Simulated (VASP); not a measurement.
# TiSb (NiAs type) (P6_3/mmc) in VASP: single point with PBEsol

Aim: the single point of TiSb (NiAs type) with PBEsol.

Program: VASP 6.6.1. These are calculated values, not measurements. Logs are shortened: lines on timing, memory, paths and dates and some standing lists are left out, and cuts for length are marked.

### Step 1. The cell of the first run

The structure is hexagonal, space group P6_3/mmc (No. 194). Conventional cell: a = 3.990 Å, b = 3.990 Å, c = 6.184 Å, α = 90.00°, β = 90.00°, γ = 120.00°. Within 3.7 Å of Ti (site symmetry -3m) lie 6 Sb at 2.77 Å and 2 Ti at 3.09 Å. Sb (site symmetry -6m2) has 6 Ti at 2.77 Å within 3.7 Å.

### Step 2. Single point, PBEsol

INCAR reads:

```
PREC     = Accurate       # precision mode
ENCUT    = 520            # plane-wave cutoff, eV
EDIFF    = 1E-6           # SCF threshold, eV
ISMEAR   = -1             # smearing method
SIGMA    = 0.05           # smearing width, eV
LREAL    = False          # projectors in reciprocal space
LASPH    = True           # aspherical terms in the spheres
NELM     = 60             # most SCF steps
ALGO     = Normal         # electronic algorithm
ISIF     = 2              # what is computed and relaxed
LWAVE    = False          # write WAVECAR
LCHARG   = False          # write CHGCAR
GGA      = PS             # functional
NBANDS   = 25             # bands
```

KPOINTS reads:

```
regular mesh
0
Gamma
  12 12 7
```

POSCAR reads:

```
TiSb
1.0
    3.9897275233      0.0000000000      0.0000000000
   -1.9948637617      3.4552053894      0.0000000000
    0.0000000000      0.0000000000      6.1837208126
Ti Sb
2 2
Direct
    0.0000000000      0.0000000000      0.0000000000
    0.0000000000      0.0000000000      0.5000000000
    0.3333333333      0.6666666667      0.2500000000
    0.6666666667      0.3333333333      0.7500000000
```

Potentials or basis: VASP PAW PBE potentials, release 64 (Ti_sv, Sb).

Run with:

```sh
> cat potpaw_PBE.64/Ti_sv/POTCAR potpaw_PBE.64/Sb/POTCAR > POTCAR
> mpirun -np 1 vasp_std > vasp.out
```

OUTCAR:

```text
PREC = Accurate
   ENCUT = 520
   EDIFF = 1E-6
   ISMEAR = -1
   LREAL = False
   LASPH = True
   NELM = 60
   ISIF = 2
   GGA = PS

 ion  position               nearest neighbor table
   1  0.000  0.000  0.000-   3 2.77   4 2.77   4 2.77   3 2.77   4 2.77   3 2.77
   2  0.000  0.000  0.500-   3 2.77   4 2.77   4 2.77   3 2.77   4 2.77   3 2.77
   3  0.333  0.667  0.250-   1 2.77   2 2.77   1 2.77   2 2.77   1 2.77   2 2.77
   4  0.667  0.333  0.750-   1 2.77   2 2.77   1 2.77   2 2.77   1 2.77   2 2.77

  LATTYP: Found a hexagonal cell.
 ALAT       =     3.9897275233
 C/A-ratio  =     1.5499105582

  Lattice vectors:

 A1 = (   3.9897275233,   0.0000000000,   0.0000000000)
 A2 = (  -1.9948637617,   3.4552053894,   0.0000000000)
 A3 = (   0.0000000000,   0.0000000000,   6.1837208126)

Analysis of symmetry for initial positions (statically):
=====================================================================
 Subroutine PRICEL returns:
 Original cell was already a primitive cell.

 Routine SETGRP: Setting up the symmetry group for a
 hexagonal supercell.

 Subroutine GETGRP returns: Found 24 space group operations
 (whereof 12 operations were pure point group operations)
 out of a pool of 24 trial point group operations.

The static configuration has the point symmetry D_3d.
 The point group associated with its full space group is D_6h.

Analysis of symmetry for dynamics (positions and initial velocities):
=====================================================================
 Subroutine PRICEL returns:
 Original cell was already a primitive cell.

 Routine SETGRP: Setting up the symmetry group for a
 hexagonal supercell.

 Subroutine GETGRP returns: Found 24 space group operations
 (whereof 12 operations were pure point group operations)
 out of a pool of 24 trial point group operations.

The dynamic configuration has the point symmetry D_3d.
 The point group associated with its full space group is D_6h.

 Subroutine INISYM returns: Found 24 space group operations
 (whereof 12 operations are pure point group operations),
 and found     1 'primitive' translations

----------------------------------------------------------------------------------------

                                     Primitive cell

  volume of cell :      85.2446

  direct lattice vectors                    reciprocal lattice vectors
     3.989727523  0.000000000  0.000000000     0.250643683  0.144709198  0.000000000
[... 90 lines left out ...]
   EDIFF  = 0.1E-05   stopping-criterion for ELM
   LREAL  =      F    real-space projection
   EDIFFG = 0.1E-04   stopping-criterion for IOM
   NSW    =      0    number of steps for IOM
   IBRION =     -1    ionic relax: 0-MD 1-quasi-New 2-CG
   NFREE  =      0    steps in history (QN), initial steepest desc. (CG)
   ISIF   =      2    stress and relaxation
   ISYM   =      2    0-nonsym 1-usesym 2-fastsym
   POTIM  = 0.5000    time-step for ionic-motion
   TEBEG  =    0.0;   TEEND  =   0.0 temperature during run
   PSTRESS=    0.0 pullay stress
   NELECT =      34.0000    total number of electrons
   NUPDOWN=      -1.0000    fix difference up-down
   EMIN   =  10.00;   EMAX   =-10.00  energy-range for DOS
   EFERMI =   0.00;   METHOD = LEGACY
   ISMEAR =    -1;   SIGMA  =   0.05  broadening in eV -4-tet -1-fermi 0-gaus
   EFERMI_NEDOS =   21; number of points for ismear=-14 and -15
   IALGO  =     38    algorithm
   IMIX   =      4    mixing-type and parameters
     AMIX     =   0.40;   BMIX     =  1.00
     AMIX_MAG =   1.60;   BMIX_MAG =  1.00
  volume/ion in A,a.u.               =      21.31       143.81
  Fermi-wavevector in a.u.,A,eV,Ry     =   1.205070  2.277251 19.758283  1.452193
  Thomas-Fermi vector in A             =   2.340777
   LORBIT       =      0    0 simple, 1 ext, 2 COOP (PROOUT), +10 PAW based schemes
   GGA     = PS    functional components
   LHFCALC =     F    Hartree Fock is set to
   AEXX    =    0.0000 exact exchange contribution
   IVDW    =     0    specifies the selected vdW correction
   LEPSILON=     F    determine dielectric tensor
   LRPA    =     F    only Hartree local field effects (RPA)
 non-spin polarized calculation
  energy-cutoff  :      520.00
  volume of cell :       85.24
 maximum number of plane-waves:      2327
 NGX is ok and might be reduce to    30
   NGX = 15   NGY = 15   NGZ = 23

 number of electron      34.0000012 magnetization

 Free energy of the ion-electron system (eV)
  ---------------------------------------------------
  ext. energy  EPLUGINS =         0.00000000
  ---------------------------------------------------
  free energy    TOTEN  =       -27.83295217 eV

  energy without entropy =      -27.80266152  energy(sigma->0) =      -27.81780685

 E-fermi :   8.6998     XC(G=0): -10.9093

 val. band max:        8.6886869784   @ k =   0.0000   0.0000   0.0000
 cond. band min:       8.7123672919   @ k =   0.2500   0.0833   0.4286
 fundamental gap:      0.0236803135
 Fermi energy:         8.6998106257

 k-point     1 :       0.0000    0.0000    0.0000
  band No.  band energies     occupation
      1     -48.3677      2.00000
      2     -48.3473      2.00000
      3     -24.8222      2.00000
      4     -24.8222      2.00000
      5     -24.7991      2.00000
      6     -24.7991      2.00000
[... 661 lines left out ...]
     24      11.3993      0.00000
     25      12.4874      0.00000

 [... further k-points ...]

------------------------ aborting loop because EDIFF is reached ----------------------------------------

  FORCE on cell =-STRESS in cart. coord.  units (eV):
  Direction    XX          YY          ZZ          XY          YZ          ZX
  --------------------------------------------------------------------------------------
  -------------------------------------------------------------------------------------
  Total        0.0747780      0.0747780      0.1024846     -0.0000000      0.0000000     -0.0000000
  in kB        1.4054571      1.4054571      1.9262040     -0.0000000      0.0000000     -0.0000000
  external PRESSURE =       1.5790394 kB  Pullay stress =       0.0000000 kB

 VOLUME and BASIS-vectors are now :
 -----------------------------------------------------------------------------
  energy-cutoff  :      520.00
  volume of cell :       85.24
      direct lattice vectors                 reciprocal lattice vectors
     3.989727523  0.000000000  0.000000000     0.250643683  0.144709198  0.000000000
    -1.994863762  3.455205389  0.000000000     0.000000000  0.289418396  0.000000000
     0.000000000  0.000000000  6.183720813     0.000000000  0.000000000  0.161714934

 POSITION                                       TOTAL-FORCE (eV/Angst)
 -----------------------------------------------------------------------------------
      0.00000      0.00000      0.00000         0.000000      0.000000      0.000000
      0.00000      0.00000      3.09186        -0.000000      0.000000      0.000000
     -0.00000      2.30347      1.54593        -0.000000      0.000000      0.000000
      1.99486      1.15174      4.63779         0.000000     -0.000000     -0.000000
 -----------------------------------------------------------------------------------
    total drift:                                0.000000     -0.000000      0.000000

  FREE ENERGIE OF THE ION-ELECTRON SYSTEM (eV)
  ---------------------------------------------------
  free  energy   TOTEN  =       -27.8329521748 eV

  energy  without entropy=      -27.8026615230  energy(sigma->0) =      -27.81780685
```

OSZICAR:

```text
N       E                     dE             d eps       ncg     rms          rms(c)
DAV:   1     0.342318297229E+03    0.34232E+03   -0.15534E+04  3808   0.139E+03
DAV:   2     0.443847640121E+01   -0.33788E+03   -0.32858E+03  3959   0.407E+02
DAV:   3    -0.286524688632E+02   -0.33091E+02   -0.32344E+02  6276   0.116E+02
DAV:   4    -0.313041288594E+02   -0.26517E+01   -0.26329E+01  5554   0.280E+01
DAV:   5    -0.314580024799E+02   -0.15387E+00   -0.15384E+00  5451   0.527E+00    0.144E+01
DAV:   6    -0.281999034851E+02    0.32581E+01   -0.24141E+01  4965   0.389E+01    0.530E+00
DAV:   7    -0.278767460866E+02    0.32316E+00   -0.36896E+00  4800   0.158E+01    0.373E+00
DAV:   8    -0.278513769956E+02    0.25369E-01   -0.50879E-01  5543   0.554E+00    0.136E+00
DAV:   9    -0.278320786691E+02    0.19298E-01   -0.99953E-02  4980   0.279E+00    0.373E-01
DAV:  10    -0.278329452460E+02   -0.86658E-03   -0.39361E-03  5567   0.472E-01    0.128E-01
DAV:  11    -0.278329954494E+02   -0.50203E-04   -0.36364E-04  5571   0.986E-02    0.921E-02
DAV:  12    -0.278329538205E+02    0.41629E-04   -0.19426E-04  5128   0.110E-01    0.742E-03
DAV:  13    -0.278329523474E+02    0.14730E-05   -0.60168E-06  4253   0.221E-02    0.330E-03
DAV:  14    -0.278329521748E+02    0.17269E-06   -0.26711E-07  2627   0.499E-03
   1 F= -.27832952E+02 E0= -.27817807E+02  d E =-.302907E-01
```

Wall time 2.5 min (1 thread of Intel Xeon Platinum 8488C (Sapphire Rapids), shared host); peak memory 0.29 GiB.

What came out:

```yaml
Free_energy: -27.8330 eV
Pressure: 0.2 GPa
Band_gap_on_the_k_mesh: zero (bands 17 and 18 overlap by 0.48 eV)
```

Caveat: the PAW data sets were made with another functional, which shifts forces and pressure a little; spin-orbit coupling is left out, which moves the levels of the heavy elements.

The gap in the log of VASP goes by the Fermi energy; the results here count the filled bands.